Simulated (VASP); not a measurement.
Calculation: r2SCAN meta-GGA with spin-orbit coupling, VASP's PBE PAW potentials (set 64) (plane waves; VASP).

Input for VASP

### INCAR
```
SYSTEM  =  Sb2Os
PREC  =  Accurate; ENCUT  =  400; LREAL  =  .FALSE.
LASPH  =  .TRUE.
EDIFF  =  1E-6; NELM  =  100; ALGO  =  Normal
LMAXMIX  =  6; LMIXTAU  =  .TRUE.
ISMEAR  =  0; SIGMA  =  0.05
METAGGA  =  R2SCAN; GGA_COMPAT  =  .FALSE.
MAGMOM  =  0 0 0 0 0 0 0 0 0 0 0 0 0 0 0 0 0 0
LSORBIT  =  .TRUE.
LWAVE  =  .FALSE.; LCHARG  =  .FALSE.
```

### POSCAR
```
Sb2Os
1
    5.9631649946     0.0000000000     0.0000000000
    0.0000000000     6.7245647860     0.0000000000
    0.0000000000     0.0000000000     3.2422185956
Sb Os
4 2
Direct
  0.3180648295   0.8584531099   0.5000000000
  0.6819351705   0.1415468901   0.5000000000
  0.8180648295   0.6415468901   0.0000000000
  0.1819351705   0.3584531099   0.0000000000
  0.5000000000   0.5000000000   0.5000000000
  0.0000000000   0.0000000000   0.0000000000
```

File KPOINTS_OPT:
```
k-points along high-symmetry lines
5
Line-mode
Reciprocal
  0.000000   0.000000   0.000000 ! GAMMA
  0.500000   0.000000   0.000000 ! X

  0.500000   0.000000   0.000000 ! X
  0.500000   0.500000   0.000000 ! S

  0.500000   0.500000   0.000000 ! S
  0.000000   0.500000   0.000000 ! Y

  0.000000   0.500000   0.000000 ! Y
  0.000000   0.000000   0.000000 ! GAMMA

  0.000000   0.000000   0.000000 ! GAMMA
  0.000000   0.000000   0.500000 ! Z

  0.000000   0.000000   0.500000 ! Z
  0.500000   0.000000   0.500000 ! U

  0.500000   0.000000   0.500000 ! U
  0.500000   0.500000   0.500000 ! R

  0.500000   0.500000   0.500000 ! R
  0.000000   0.500000   0.500000 ! T

  0.000000   0.500000   0.500000 ! T
  0.000000   0.000000   0.500000 ! Z

  0.500000   0.000000   0.000000 ! X
  0.500000   0.000000   0.500000 ! U

  0.000000   0.500000   0.000000 ! Y
  0.000000   0.500000   0.500000 ! T

  0.500000   0.500000   0.000000 ! S
  0.500000   0.500000   0.500000 ! R
```

KPOINTS:
```
K-points
0
Gamma
 4 3 6
0 0 0
```

POTCAR, in this order: Sb Os (PBE.64 set). Program: vasp_ncl.

Output

**OSZICAR**
```
       N       E                     dE             d eps       ncg     rms          rms(c)
DAV:   1     0.304544749665E+02    0.30454E+02   -0.12253E+04  2112   0.117E+03
DAV:   2    -0.189108474859E+03   -0.21956E+03   -0.20912E+03  2364   0.299E+02
DAV:   3    -0.213703995219E+03   -0.24596E+02   -0.23849E+02  2696   0.102E+02
DAV:   4    -0.214741070175E+03   -0.10371E+01   -0.10251E+01  2792   0.192E+01
DAV:   5    -0.214768918112E+03   -0.27848E-01   -0.27769E-01  2792   0.336E+00    0.174E+01
DAV:   6    -0.211775302942E+03    0.29936E+01   -0.78368E-01  3084   0.637E+00    0.957E+00
DAV:   7    -0.208642744468E+03    0.31326E+01   -0.17479E+00  2368   0.735E+00    0.441E+00
DAV:   8    -0.209847699809E+03   -0.12050E+01   -0.79315E-01  2312   0.538E+00    0.155E+00
DAV:   9    -0.210008338509E+03   -0.16064E+00   -0.53904E-02  2532   0.169E+00    0.419E-01
DAV:  10    -0.210096736172E+03   -0.88398E-01   -0.30216E-02  2736   0.124E+00    0.237E-01
DAV:  11    -0.210120698140E+03   -0.23962E-01   -0.18406E-02  2268   0.893E-01    0.162E-01
DAV:  12    -0.210121577274E+03   -0.87913E-03   -0.22898E-03  2620   0.336E-01    0.820E-02
DAV:  13    -0.210121660489E+03   -0.83215E-04   -0.28260E-04  2416   0.120E-01    0.288E-02
DAV:  14    -0.210121703894E+03   -0.43405E-04   -0.96954E-05  2532   0.691E-02    0.158E-02
DAV:  15    -0.210121735419E+03   -0.31524E-04   -0.39894E-05  2452   0.389E-02    0.700E-03
DAV:  16    -0.210121735599E+03   -0.18009E-06   -0.66971E-06  2428   0.215E-02
   1 F= -.21012174E+03 E0= -.21012174E+03  d E =-.127568E-10  mag=     0.0000     0.0000    -0.0000
       N       E                     dE             ncg
       N       E                     dE             ncg
       N       E                     dE             ncg
```

**OUTCAR**
```
------------------------ aborting loop because EDIFF is reached ----------------------------------------
  FORCE on cell =-STRESS in cart. coord.  units (eV):
  Direction    XX          YY          ZZ          XY          YZ          ZX
  --------------------------------------------------------------------------------------
  Total        0.2247215      0.0836907      0.4034361      0.0000000      0.0000000      0.0000000
  in kB        2.7693126      1.0313459      4.9716674      0.0000000      0.0000000      0.0000000
  external PRESSURE =       2.9241086 kB  Pullay stress =       0.0000000 kB
  volume of cell :      130.01
      direct lattice vectors                 reciprocal lattice vectors
     5.963164995  0.000000000  0.000000000     0.167696182  0.000000000  0.000000000
     0.000000000  6.724564786  0.000000000     0.000000000  0.148708509  0.000000000
     0.000000000  0.000000000  3.242218596     0.000000000  0.000000000  0.308430777
 POSITION                                       TOTAL-FORCE (eV/Angst)
 -----------------------------------------------------------------------------------
      1.89667      5.77272      1.62111        -0.016966      0.011181     -0.000000
      4.06649      0.95184      1.62111         0.016966     -0.011181      0.000000
      4.87826      4.31412      0.00000        -0.016966     -0.011181     -0.000000
      1.08491      2.41044      0.00000         0.016966      0.011181     -0.000000
      2.98158      3.36228      1.62111         0.000000      0.000000     -0.000000
      0.00000      0.00000      0.00000         0.000000      0.000000     -0.000000
 -----------------------------------------------------------------------------------
    total drift:                                0.000000     -0.000000      0.000000
  FREE ENERGIE OF THE ION-ELECTRON SYSTEM (eV)
  ---------------------------------------------------
  free  energy   TOTEN  =      -210.1217355987 eV

  energy  without entropy=     -210.1217355987  energy(sigma->0) =     -210.12173560

 Ion:    1  E_soc:     -0.1269871

 Ion:    2  E_soc:     -0.1269871

 Ion:    3  E_soc:     -0.1269871

 Ion:    4  E_soc:     -0.1269871

 Ion:    5  E_soc:     -0.5895795

 Ion:    6  E_soc:     -0.5895795
```
(Selected blocks of OUTCAR.)

The structure comes from a computed database's Sb2Os entry (Pnnm); how it stands against other phases isn't given here. It was relaxed first.
